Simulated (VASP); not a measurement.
Level of theory: PBE GGA, VASP's PBE PAW potentials (set 64) (plane waves; VASP).

VASP ran on this input.

KPOINTS:
```
Automatic
0
G
13 13 13
```

### INCAR
```
LREAL = .False.
ENCUT = 520   ! plane-wave cut-off (eV)
ALGO = Normal   ! blocked Davidson
EDIFF = 1E-6
LWAVE = .False.
GGA = PE   ! PBE
LASPH = .True.   ! aspherical one-centre terms
LMAXMIX = 4   ! l cut-off of mixed one-centre charges
SYSTEM = TiC
SIGMA = 0.1
PREC = Accurate
LCHARG = .False.
NELM = 100   ! most electronic steps
ISIF = 2   ! forces and stress, cell fixed
ISMEAR = 1
```

**POSCAR**
```
TiC
1
    0.0000000000     2.1474670000     2.1819300000
    2.2113730000     0.0000000000     2.1819300000
    2.2113730000     2.1474670000     0.0000000000
Ti C
1 1
Direct
  0.0000000000   0.0000000000   0.0000000000
  0.4802620000   0.5197380000   0.5197380000
```

POTCAR, in this order: Ti_sv C (PBE.64 set). Program: vasp_std.

Output of the run:

File OSZICAR:
```
       N       E                     dE             d eps       ncg     rms          rms(c)
DAV:   1     0.120115737834E+03    0.12012E+03   -0.84645E+03  8236   0.159E+03
DAV:   2    -0.139646162617E+02   -0.13408E+03   -0.12747E+03  8536   0.383E+02
DAV:   3    -0.238370636598E+02   -0.98724E+01   -0.94411E+01 10696   0.987E+01
DAV:   4    -0.243227849659E+02   -0.48572E+00   -0.48446E+00 11032   0.206E+01
DAV:   5    -0.243381416542E+02   -0.15357E-01   -0.15355E-01 11012   0.329E+00    0.184E+01
DAV:   6    -0.193720899939E+02    0.49661E+01   -0.32847E+01  9812   0.702E+01    0.732E+00
DAV:   7    -0.187137725674E+02    0.65832E+00   -0.51501E+00  9980   0.288E+01    0.482E+00
DAV:   8    -0.186757990550E+02    0.37974E-01   -0.14207E-01  9080   0.493E+00    0.312E+00
DAV:   9    -0.186717385500E+02    0.40605E-02   -0.18493E-01  9064   0.552E+00    0.828E-01
DAV:  10    -0.186683425493E+02    0.33960E-02   -0.17574E-02 12040   0.186E+00    0.609E-01
DAV:  11    -0.186664429523E+02    0.18996E-02   -0.79907E-03  8672   0.140E+00    0.129E-01
DAV:  12    -0.186664459323E+02   -0.29800E-05   -0.44917E-04  9644   0.277E-01    0.394E-02
DAV:  13    -0.186664331072E+02    0.12825E-04   -0.25088E-05 11016   0.634E-02    0.129E-02
DAV:  14    -0.186664316513E+02    0.14558E-05   -0.18375E-06  7392   0.140E-02    0.281E-03
DAV:  15    -0.186664315724E+02    0.78934E-07   -0.21713E-07  4488   0.603E-03
   1 F= -.18666432E+02 E0= -.18666451E+02  d E =0.586548E-04
```

**OUTCAR**
```
------------------------ aborting loop because EDIFF is reached ----------------------------------------
  FORCE on cell =-STRESS in cart. coord.  units (eV):
  Direction    XX          YY          ZZ          XY          YZ          ZX
  --------------------------------------------------------------------------------------
  Total       -0.9183522      0.2054555     -0.5686366      0.0000000      0.0000000      0.0000000
  in kB      -71.0003577     15.8843386    -43.9628778      0.0000000      0.0000000      0.0000000
  external PRESSURE =     -33.0262990 kB  Pullay stress =       0.0000000 kB
  volume of cell :       20.72
      direct lattice vectors                 reciprocal lattice vectors
     0.000000000  2.147467000  2.181930000    -0.226103873  0.232832449  0.229154922
     2.211373000  0.000000000  2.181930000     0.226103873 -0.232832449  0.229154922
     2.211373000  2.147467000  0.000000000     0.226103873  0.232832449 -0.229154922
 POSITION                                       TOTAL-FORCE (eV/Angst)
 -----------------------------------------------------------------------------------
      0.00000      0.00000      0.00000         0.645810      0.000000      0.000000
      2.29867      2.14747      2.18193        -0.645810      0.000000      0.000000
 -----------------------------------------------------------------------------------
    total drift:                                0.000079     -0.000000     -0.000000
  FREE ENERGIE OF THE ION-ELECTRON SYSTEM (eV)
  ---------------------------------------------------
  free  energy   TOTEN  =       -18.6664315724 eV

  energy  without entropy=      -18.6664902272  energy(sigma->0) =      -18.66645112
```
(Selected blocks of OUTCAR.)

The compound is TiC in the rock salt structure. The cell was not relaxed at this level, atoms are displaced from their ideal sites.
